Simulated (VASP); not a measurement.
These are PBE GGA, VASP's PBE PAW potentials (set 64) (plane waves; VASP) values and carry that method's errors.

A VASP calculation is set up with these files.

INCAR:
```
! general
SYSTEM =VN
PREC   =Accurate
ENCUT  =520   ! plane-wave cut-off (eV)
LREAL  =.FALSE.
LASPH  =.TRUE.

! electronic loop
EDIFF  =1E-7   ! SCF stop (eV)
NELM   =100
ALGO   =Normal
LMAXMIX=4   ! l cut-off of mixed one-centre charges

! smearing
ISMEAR =1   ! Methfessel-Paxton
SIGMA  =0.1

! functional
GGA    =PE   ! PBE

! ions
ISIF   =2

! output
LWAVE  =.FALSE.
LCHARG =.FALSE.
```

KPOINTS:
```
Automatic mesh
0
Gamma
15 15 15
0 0 0
```

### POSCAR
```
VN
1
    0.0000000000     2.0179906596     2.0179906596
    2.0179906596     0.0000000000     2.0179906596
    2.0179906596     2.0179906596     0.0000000000
V N
1 1
Direct
  0.0000000000   0.0000000000   0.0000000000
  0.5000000000   0.5000000000   0.5000000000
```

POTCAR, in this order: V_sv N (PBE.64 set). Program: vasp_std.

### Question
What does the run give for the energy per atom (σ→0), pressure, band gap (on the k-mesh)?

### Answer

| Property | Value |
|---|---|
| energy per atom (σ→0) | -9.615 eV/atom |
| band gap (on the k-mesh) | none (metal, semimetal or under 0.01 eV) |
| pressure | 22.16 GPa |

OSZICAR:
```
...
DAV:   8    -0.192670926250E+02    0.87740E-01   -0.81666E-01  3329   0.140E+01    0.179E+00
DAV:   9    -0.192307918441E+02    0.36301E-01   -0.10017E-01  3685   0.492E+00    0.294E-01
DAV:  10    -0.192306808814E+02    0.11096E-03   -0.57370E-03  3245   0.923E-01    0.276E-01
DAV:  11    -0.192305405116E+02    0.14037E-03   -0.59974E-04  3205   0.340E-01    0.563E-02
DAV:  12    -0.192305511836E+02   -0.10672E-04   -0.11750E-04  3225   0.120E-01    0.724E-02
DAV:  13    -0.192305403716E+02    0.10812E-04   -0.42715E-05  3180   0.686E-02    0.441E-03
DAV:  14    -0.192305404501E+02   -0.78454E-07   -0.63516E-07  3335   0.965E-03
   1 F= -.19230540E+02 E0= -.19230178E+02  d E =-.108853E-02
```

The compound is VN in the rock salt structure, which distorts at low temperature. This cell is one point of a volume scan, at 0.94 of the reference volume. The run is not spin-polarised, so no magnetic state was tried. VASP warned that the highest band is occupied, so more bands are needed.
